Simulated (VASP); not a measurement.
These are PBE GGA, VASP's PBE PAW potentials (set 64) (plane waves; VASP) values and carry that method's errors.

A VASP calculation is set up with these files.

File KPOINTS:
```
Automatic mesh
0
Gamma
6 6 6
0 0 0
```

### POSCAR
```
KBr
1
    0.0000000000     3.2945400000     3.2945400000
    3.2945400000     0.0000000000     3.2945400000
    3.2945400000     3.2945400000     0.0000000000
K Br
1 1
Direct
 -0.0075370000  -0.0014160000   0.0166880000
  0.5075370000   0.5014160000   0.4833120000
```

INCAR:
```
! general
SYSTEM   =  KBr
PREC     =  Accurate
ENCUT    =  300
LREAL    =  F
LASPH    =  T

! electronic loop
EDIFF    =  1E-6
NELM     =  100
ALGO     =  Normal
LMAXMIX  =  4

! smearing
ISMEAR   =  -1
SIGMA    =  0.02

! functional
GGA      =  PE

! ions
ISIF     =  2

! output
LWAVE    =  F
LCHARG   =  F
```

POTCAR, in this order: K_sv Br (PBE.64 set). Program: vasp_std.

The resulting files:

OUTCAR:
```
 ion  position               nearest neighbor table
   1  0.992  0.999  0.017-   2 3.20   2 3.24   2 3.24
   2  0.508  0.501  0.483-   1 3.20   1 3.24   1 3.24
  LATTYP: Found a face centered cubic cell.
 ALAT       =     6.5890800000
 Subroutine PRICEL returns:
 Original cell was already a primitive cell.
 Subroutine GETGRP returns: Found  1 space group operations
The static configuration has the point symmetry C_1 .
The dynamic configuration has the point symmetry C_1 .
 Subroutine INISYM returns: Found  1 space group operations
 Subroutine IBZKPT returns following result:
 Found    112 irreducible k-points:

 Following reciprocal coordinates:
            Coordinates               Weight
  0.000000  0.000000  0.000000      1.000000
  0.166667  0.000000  0.000000      2.000000
  0.000000  0.166667  0.000000      2.000000
  0.000000  0.000000  0.166667      2.000000
  0.166667  0.166667  0.166667      2.000000
  0.333333  0.000000  0.000000      2.000000
  0.000000  0.333333  0.000000      2.000000
  0.000000  0.000000  0.333333      2.000000
  0.333333  0.333333  0.333333      2.000000
  0.500000  0.000000  0.000000      1.000000
  0.000000  0.500000  0.000000      1.000000
  0.000000  0.000000  0.500000      1.000000
  0.500000  0.500000  0.500000      1.000000
  0.166667  0.166667  0.000000      2.000000
  0.000000  0.166667  0.166667      2.000000
  0.166667  0.000000  0.166667      2.000000
  0.333333  0.166667  0.000000      2.000000
  0.000000  0.333333  0.166667      2.000000
  0.166667  0.000000  0.333333      2.000000
  0.166667  0.166667 -0.166667      2.000000
  0.333333  0.166667  0.333333      2.000000
  0.166667  0.333333  0.000000      2.000000
  0.166667 -0.166667 -0.166667      2.000000
  0.333333  0.333333  0.166667      2.000000
...
```

### OSZICAR
```
       N       E                     dE             d eps       ncg     rms          rms(c)
DAV:   1     0.717195162895E+02    0.71720E+02   -0.52227E+03  2704   0.762E+02
DAV:   2    -0.225912546753E+01   -0.73979E+02   -0.70234E+02  3572   0.207E+02
DAV:   3    -0.621806369455E+01   -0.39589E+01   -0.39435E+01  3488   0.464E+01
DAV:   4    -0.637420473103E+01   -0.15614E+00   -0.15602E+00  4448   0.811E+00
DAV:   5    -0.637534790022E+01   -0.11432E-02   -0.11431E-02  3496   0.802E-01    0.333E+00
DAV:   6    -0.620230869299E+01    0.17304E+00   -0.28345E-01  3316   0.276E+00    0.242E+00
DAV:   7    -0.619114823304E+01    0.11160E-01   -0.13875E-01  3408   0.212E+00    0.108E+00
DAV:   8    -0.620033032160E+01   -0.91821E-02   -0.14860E-02  3620   0.975E-01    0.130E-01
DAV:   9    -0.620092939847E+01   -0.59908E-03   -0.63618E-04  3532   0.167E-01    0.842E-02
DAV:  10    -0.620142407661E+01   -0.49468E-03   -0.58755E-04  3172   0.162E-01    0.189E-02
DAV:  11    -0.620142959416E+01   -0.55176E-05   -0.20449E-05  3848   0.285E-02    0.459E-03
DAV:  12    -0.620143202817E+01   -0.24340E-05   -0.31699E-06  3280   0.138E-02    0.454E-03
DAV:  13    -0.620143217777E+01   -0.14960E-06   -0.46131E-07  2636   0.458E-03
   1 F= -.62014322E+01 E0= -.62014322E+01  d E =-.143772E-12
```

File OUTCAR:
```
------------------------ aborting loop because EDIFF is reached ----------------------------------------
  FORCE on cell =-STRESS in cart. coord.  units (eV):
  Direction    XX          YY          ZZ          XY          YZ          ZX
  --------------------------------------------------------------------------------------
  Total        0.4030089      0.3401694      0.3386706     -0.0144827      0.0081066      0.0141661
  in kB        9.0284009      7.6206412      7.5870641     -0.3244478      0.1816071      0.3173552
  external PRESSURE =       8.0787021 kB  Pullay stress =       0.0000000 kB
  volume of cell :       71.52
      direct lattice vectors                 reciprocal lattice vectors
     0.000000000  3.294540000  3.294540000    -0.151766256  0.151766256  0.151766256
     3.294540000  0.000000000  3.294540000     0.151766256 -0.151766256  0.151766256
     3.294540000  3.294540000  0.000000000     0.151766256  0.151766256 -0.151766256
  FREE ENERGIE OF THE ION-ELECTRON SYSTEM (eV)
  ---------------------------------------------------
  free  energy   TOTEN  =        -6.2014321778 eV

  energy  without entropy=       -6.2014321778  energy(sigma->0) =       -6.20143218
```
(Selected blocks of OUTCAR.)

At this cut-off the stress carries a Pulay error, which pulls relaxed volumes low.

The structure comes from a computed database's KBr entry; how it stands against other phases isn't given here. The cell was not relaxed at this level, atoms are displaced from their ideal sites.
